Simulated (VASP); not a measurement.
All values below come from PBE GGA, VASP's PBE PAW potentials (set 64) (plane waves; VASP).

The input files of a VASP run:

### INCAR
```
ENCUT = 400   ! plane-wave cut-off (eV)
EDIFF = 1E-6   ! SCF stop (eV)
SIGMA = 0.01   ! width (eV)
ISIF = 2   ! forces and stress, cell fixed
LWAVE = F
LCHARG = F
ISMEAR = 0   ! Gaussian
ALGO = Normal   ! blocked Davidson
PREC = Accurate
LASPH = T
SYSTEM = ZnSnO3
LMAXMIX = 4   ! l cut-off of mixed one-centre charges
LREAL = F   ! projection in real space or not
GGA = PE   ! PBE
NELM = 100   ! most electronic steps
```

File KPOINTS:
```
Automatic mesh
0
Gamma
3 3 3
0 0 0
```

**POSCAR**
```
ZnSnO3
1
    2.6754450000     1.5446690000     4.7414830000
   -2.6754450000     1.5446690000     4.7414830000
    0.0000000000    -3.0893380000     4.7414830000
Zn Sn O
2 2 6
Direct
  0.2901090000   0.2887140000   0.2814960000
  0.7933940000   0.7768550000   0.7654090000
 -0.0008970000  -0.0001430000   0.0009240000
  0.5022750000   0.4986730000   0.5062230000
  0.8847960000   0.2134790000   0.6050580000
  0.6049460000   0.8967410000   0.2184310000
  0.2047870000   0.6172870000   0.8990090000
  0.1175390000   0.7033460000   0.3898530000
  0.7066690000   0.3948160000   0.1090430000
  0.3935610000   0.1074120000   0.7217330000
```

POTCAR, in this order: Zn Sn_d O (PBE.64 set). Program: vasp_std.

The run wrote:

File OSZICAR:
```
       N       E                     dE             d eps       ncg     rms          rms(c)
DAV:   1     0.110062671162E+04    0.11006E+04   -0.35395E+04  1512   0.222E+03
DAV:   2     0.137845325137E+03   -0.96278E+03   -0.92941E+03  1584   0.621E+02
DAV:   3    -0.498261990695E+02   -0.18767E+03   -0.18426E+03  1536   0.242E+02
DAV:   4    -0.633572743237E+02   -0.13531E+02   -0.13341E+02  1792   0.700E+01
DAV:   5    -0.637683044607E+02   -0.41103E+00   -0.40951E+00  1768   0.126E+01    0.200E+01
DAV:   6    -0.540345579839E+02    0.97337E+01   -0.30737E+01  2648   0.955E+01    0.935E+00
DAV:   7    -0.548868486538E+02   -0.85229E+00   -0.10526E+01  1568   0.168E+01    0.651E+00
DAV:   8    -0.549417440814E+02   -0.54895E-01   -0.29645E+00  2244   0.145E+01    0.297E+00
DAV:   9    -0.547222808347E+02    0.21946E+00   -0.86251E-01  2464   0.131E+01    0.534E-01
DAV:  10    -0.547320701157E+02   -0.97893E-02   -0.12991E-01  1652   0.254E+00    0.164E-01
DAV:  11    -0.547328906522E+02   -0.82054E-03   -0.63707E-03  2088   0.101E+00    0.159E-01
DAV:  12    -0.547327908767E+02    0.99776E-04   -0.19950E-03  2028   0.602E-01    0.576E-02
DAV:  13    -0.547328153054E+02   -0.24429E-04   -0.37458E-04  1792   0.208E-01    0.213E-02
DAV:  14    -0.547328189732E+02   -0.36678E-05   -0.44557E-05  2168   0.674E-02    0.975E-03
DAV:  15    -0.547328198007E+02   -0.82751E-06   -0.11234E-05  1560   0.255E-02    0.730E-03
DAV:  16    -0.547328196410E+02    0.15973E-06   -0.18668E-06  1064   0.185E-02
   1 F= -.54732820E+02 E0= -.54732820E+02  d E =-.141488E-52
```

**OUTCAR**
```
------------------------ aborting loop because EDIFF is reached ----------------------------------------
  FORCE on cell =-STRESS in cart. coord.  units (eV):
  Direction    XX          YY          ZZ          XY          YZ          ZX
  --------------------------------------------------------------------------------------
  Total       -2.6363920     -4.4155826     -3.4885905      0.1808739     -0.4933223      0.1727286
  in kB      -35.9272244    -60.1730035    -47.5404924      2.4648442     -6.7227103      2.3538458
  external PRESSURE =     -47.8802401 kB  Pullay stress =       0.0000000 kB
  volume of cell :      117.57
      direct lattice vectors                 reciprocal lattice vectors
     2.675445000  1.544669000  4.741483000     0.186884799  0.107897981  0.070301493
    -2.675445000  1.544669000  4.741483000    -0.186884799  0.107897981  0.070301493
     0.000000000 -3.089338000  4.741483000     0.000000000 -0.215795962  0.070301493
  FREE ENERGIE OF THE ION-ELECTRON SYSTEM (eV)
  ---------------------------------------------------
  free  energy   TOTEN  =       -54.7328196410 eV

  energy  without entropy=      -54.7328196410  energy(sigma->0) =      -54.73281964
```
(Selected blocks of OUTCAR.)

At this cut-off the stress carries a Pulay error, which pulls relaxed volumes low.

The structure comes from a computed database's ZnSnO3 entry; how it stands against other phases isn't given here. The cell was not relaxed at this level, atoms are displaced from their ideal sites. The k-mesh is coarse (spacing up to 0.48 per Å, 2π included), so the numbers may not be converged in it.
